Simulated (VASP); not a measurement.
## Input and output of a VASP PBE single-point calculation on CaI$_{2}$ (1T (CdI2) bulk)

INCAR

```
NBANDS = 19
LCHARG = .FALSE.
LWAVE = .FALSE.
SIGMA = 0.02
LASPH = .TRUE.
ISIF = 2
LREAL = .FALSE.
EDIFF = 1E-7
IBRION = -1
ISMEAR = -1
ENCUT = 520
PREC = Accurate
NSW = 0
NELM = 120
GGA = PE
```

KPOINTS

```
KPOINTS created by Atomic Simulation Environment
0
Gamma
6 6 4
0 0 0
```

KPOINTS_OPT

```
special points
6
Reciprocal
0.0000000000 0.0000000000 0.0000000000 1
0.5000000000 0.0000000000 0.0000000000 1
0.3333333333 0.3333333333 0.0000000000 1
0.0000000000 0.0000000000 0.5000000000 1
0.5000000000 0.0000000000 0.5000000000 1
0.3333333333 0.3333333333 0.5000000000 1
```

POSCAR

```
Ca I
 1.0000000000000000
     4.4679959928146991    0.0000000000000000    0.0000000000000000
    -2.2339979964073495    3.8693980337846043   -0.0000000000000000
     0.0000000000000000   -0.0000000000000000    6.9731823903590682
 Ca  I
   1   2
Cartesian
 -0.0000000000000000 -0.0000000000000000 -0.0000000000000000
 -0.0000000000000001  2.5795986891897362  1.7718475793023558
  2.2339979964073491  1.2897993445948681  5.2013348110567117
```

VASP ran with the recommended PBE PAW datasets (24 valence electrons in the cell).

Command

```
mpirun -np 1 vasp_std
```

From OUTCAR

```
k-points           NKPTS =     24   k-points in BZ     NKDIM =     24   number of bands    NBANDS=     19

   NELECT =      24.0000    total number of electrons

   dimension x,y,z NGX =    36 NGY =   36 NGZ =   54
   dimension x,y,z NGXF=    72 NGYF=   72 NGZF=  108

  energy-cutoff  :      520.00
  volume of cell :      120.56
      direct lattice vectors                 reciprocal lattice vectors
     4.467995993  0.000000000  0.000000000     0.223813988  0.129219066  0.000000000
    -2.233997996  3.869398034  0.000000000     0.000000000  0.258438132  0.000000000
     0.000000000  0.000000000  6.973182390     0.000000000  0.000000000  0.143406546

 k-points in reciprocal lattice and weights: KPOINTS created by Atomic Simulation Env
   0.00000000  0.00000000  0.00000000       0.007
   0.16666667  0.00000000  0.00000000       0.042
   0.33333333 -0.00000000  0.00000000       0.042
   0.50000000  0.00000000  0.00000000       0.021
   0.16666667  0.16666667  0.00000000       0.042
   0.33333333  0.16666667  0.00000000       0.083
   0.33333333  0.33333333  0.00000000       0.014
   0.00000000  0.00000000  0.25000000       0.014
   ...

 E-fermi :   2.0025

 k-point     1 :       0.0000    0.0000    0.0000
  band No.  band energies     occupation
      1     -38.2880      2.00000
      2     -19.3168      2.00000
      3     -19.2861      2.00000
      4     -19.2861      2.00000
      5      -9.9511      2.00000
      6      -9.4424      2.00000
      7      -1.1056      2.00000
      8       0.5921      2.00000
      9       0.5921      2.00000
     10       1.3605      2.00000
     11       1.3605      2.00000
     12       1.5871      2.00000
     13       5.7752      0.00000
     14       5.9752      0.00000
     15       5.9752      0.00000
     16       6.1630      0.00000
     17       6.7612      0.00000
     18       6.9626      0.00000
     19       6.9626      0.00000

 k-point     2 :       0.1667    0.0000    0.0000
  band No.  band energies     occupation
      1     -38.2876      2.00000
      2     -19.3138      2.00000
      3     -19.2966      2.00000
      4     -19.2882      2.00000
      5      -9.8597      2.00000
      6      -9.4338      2.00000
      7      -0.9144      2.00000
      8       0.2651      2.00000
      9       0.5603      2.00000
     10       0.6646      2.00000
     11       1.1893      2.00000
     12       1.4293      2.00000
     13       5.6723      0.00000
     14       6.2145      0.00000
     15       6.2307      0.00000
     16       6.6439      0.00000
     17       7.0211      0.00000
     18       7.0385      0.00000
     19       7.8979      0.00000

 k-point     3 :       0.3333   -0.0000    0.0000
  band No.  band energies     occupation
      1     -38.2867      2.00000
      2     -19.3180      2.00000
      3     -19.3070      2.00000
      4     -19.2923      2.00000
      5      -9.6553      2.00000
      6      -9.4282      2.00000
      7      -0.6137      2.00000
      8      -0.3239      2.00000
      9      -0.0461      2.00000
     10       0.5088      2.00000
     11       0.8782      2.00000
     12       0.9637      2.00000
     13       5.2459      0.00000
     14       6.5918      0.00000
     15       6.6950      0.00000
     16       7.2319      0.00000
     17       7.3511      0.00000
     18       7.9735      0.00000
     19       8.0159      0.00000

 k-point     4 :       0.5000    0.0000    0.0000
  band No.  band energies     occupation
      1     -38.2863      2.00000
      2     -19.3282      2.00000
      3     -19.3041      2.00000
      4     -19.2944      2.00000
      5      -9.5066      2.00000
      6      -9.4662      2.00000
      7      -0.9694      2.00000
      8      -0.2756      2.00000
      9       0.1216      2.00000
     10       0.4990      2.00000
     11       0.5197      2.00000
     12       0.7228      2.00000
     13       5.0544      0.00000
     14       6.8068      0.00000
     15       6.9625      0.00000
     16       7.4194      0.00000
     17       7.5054      0.00000
     18       7.5512      0.00000
     19       8.1042      0.00000

 k-point     5 :       0.1667    0.1667    0.0000
  band No.  band energies     occupation
      1     -38.2869      2.00000
      2     -19.3102      2.00000
      3     -19.3093      2.00000
      4     -19.2932      2.00000
      5      -9.7122      2.00000
      6      -9.4251      2.00000
      7      -0.5933      2.00000
      8      -0.0686      2.00000
      9      -0.0469      2.00000
     10       0.4214      2.00000
     11       0.8560      2.00000
     12       1.1525      2.00000
     13       5.8764      0.00000
     14       5.8895      0.00000
     15       6.6917      0.00000
     16       6.8695      0.00000
     17       7.4372      0.00000
     18       8.0917      0.00000
     19       8.5023      0.00000

 k-point     6 :       0.3333    0.1667    0.0000
  band No.  band energies     occupation
      1     -38.2863      2.00000
      2     -19.3223      2.00000
      3     -19.3046      2.00000
      4     -19.2998      2.00000
      5      -9.5359      2.00000
      6      -9.4366      2.00000
      7      -0.7642      2.00000
      8      -0.2252      2.00000
      9       0.0117      2.00000
     10       0.1840      2.00000
     11       0.5601      2.00000
     12       0.6992      2.00000
     13       5.5941      0.00000
     14       6.4341      0.00000
     15       6.7950      0.00000
     16       7.1608      0.00000
     17       7.5401      0.00000
     18       7.9804      0.00000
     19       8.5087      0.00000

 k-point     7 :       0.3333    0.3333    0.0000
  band No.  band energies     occupation
      1     -38.2861      2.00000
      2     -19.3142      2.00000
      3     -19.3142      2.00000
      4     -19.3030      2.00000
      5      -9.4577      2.00000
      6      -9.4577      2.00000
      7      -0.6710      2.00000
      8      -0.2259      2.00000
      9      -0.2259      2.00000
     10       0.3519      2.00000
     11       0.3519      2.00000
     12       0.4024      2.00000
     13       6.1002      0.00000
     14       6.4784      0.00000
     15       6.4784      0.00000
     16       7.2164      0.00000
     17       7.2164      0.00000
     18       7.8692      0.00000
     19       9.6068      0.00000

 k-point     8 :       0.0000    0.0000    0.2500
  band No.  band energies     occupation
      1     -38.2881      2.00000
      2     -19.3169      2.00000
      3     -19.2861      2.00000
      4     -19.2861      2.00000
      5      -9.8895      2.00000
      6      -9.5171      2.00000
      7      -0.8255      2.00000
      8       0.6378      2.00000
      9       0.6378      2.00000
     10       1.0527      2.00000
     11       1.2948      2.00000
     12       1.2948      2.00000
     13       5.8736      0.00000
     14       5.9503      0.00000
     15       5.9503      0.00000
     16       6.5724      0.00000
     17       7.0305      0.00000
     18       7.0823      0.00000
     19       7.0823      0.00000

 k-point     9 :       0.1667    0.0000    0.2500
  band No.  band energies     occupation
      1     -38.2876      2.00000
      2     -19.3139      2.00000
      3     -19.2966      2.00000
      4     -19.2882      2.00000
      5      -9.8032      2.00000
      6      -9.4998      2.00000
      7      -0.7071      2.00000
      8       0.2181      2.00000
      9       0.6167      2.00000
     10       0.6610      2.00000
     11       1.0560      2.00000
     12       1.2111      2.00000
     13       5.6156      0.00000
     14       6.2417      0.00000
     15       6.2704      0.00000
     16       6.6972      0.00000
     17       7.2227      0.00000
     18       7.3118      0.00000
     19       7.9851      0.00000

 k-point    10 :       0.0000    0.1667    0.2500
  band No.  band energies     occupation
      1     -38.2876      2.00000
      2     -19.3139      2.00000
      3     -19.2966      2.00000
      4     -19.2882      2.00000
      5      -9.8078      2.00000
      6      -9.4944      2.00000
      7      -0.7338      2.00000
      8       0.2628      2.00000
      9       0.5441      2.00000
     10       0.5564      2.00000
     11       1.1976      2.00000
     12       1.2790      2.00000
     13       5.7358      0.00000
     14       6.2064      0.00000
     15       6.2828      0.00000
     16       6.5180      0.00000
     17       6.9811      0.00000
     18       7.4484      0.00000
     19       7.8651      0.00000

 ...

  Total        0.7645462      0.7645462      0.8142026      0.0000000      0.0000000      0.0000000
  in kB       10.1607813     10.1607813     10.8207131      0.0000000      0.0000000      0.0000000
  external PRESSURE =      10.3807586 kB  Pullay stress =       0.0000000 kB

 POSITION                                       TOTAL-FORCE (eV/Angst)
 -----------------------------------------------------------------------------------
      0.00000      0.00000      0.00000        -0.000000      0.000000      0.000000
      0.00000      2.57960      1.77185         0.000000      0.000000      0.009417
      2.23400      1.28980      5.20133        -0.000000      0.000000     -0.009417
 -----------------------------------------------------------------------------------
    total drift:                                0.000000      0.000000     -0.000000

  FREE ENERGIE OF THE ION-ELECTRON SYSTEM (eV)
  ---------------------------------------------------
  free  energy   TOTEN  =        -9.8599156732 eV

  energy  without entropy=       -9.8599156732  energy(sigma->0) =       -9.85991567
```

* gap between bands v and c: 3.47 eV
* least direct gap: 4.19 eV
* pressure: 1.0 GPa

Band v is the last that the valence electrons fill when counted band by band, and c is the next.

The run took about 52 s on one core of a shared host (Intel Xeon Platinum 8488C) and held 0.28 GiB at most.
